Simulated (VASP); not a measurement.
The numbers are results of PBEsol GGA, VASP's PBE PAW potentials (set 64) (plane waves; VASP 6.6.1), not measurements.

Gaps are without spin-orbit coupling.

Order these relaxed crystals by band gap, smallest first: NaI, Fm-3m (225); HgO, P3_221 (154); SiC (6H polytype), P6_3mc (186); CaGaGeH, P3m1 (156).

CaGaGeH, P3m1 (156) (0.25 eV), HgO, P3_221 (154) (1.23 eV), SiC (6H polytype), P6_3mc (186) (1.91 eV), NaI, Fm-3m (225) (3.60 eV)
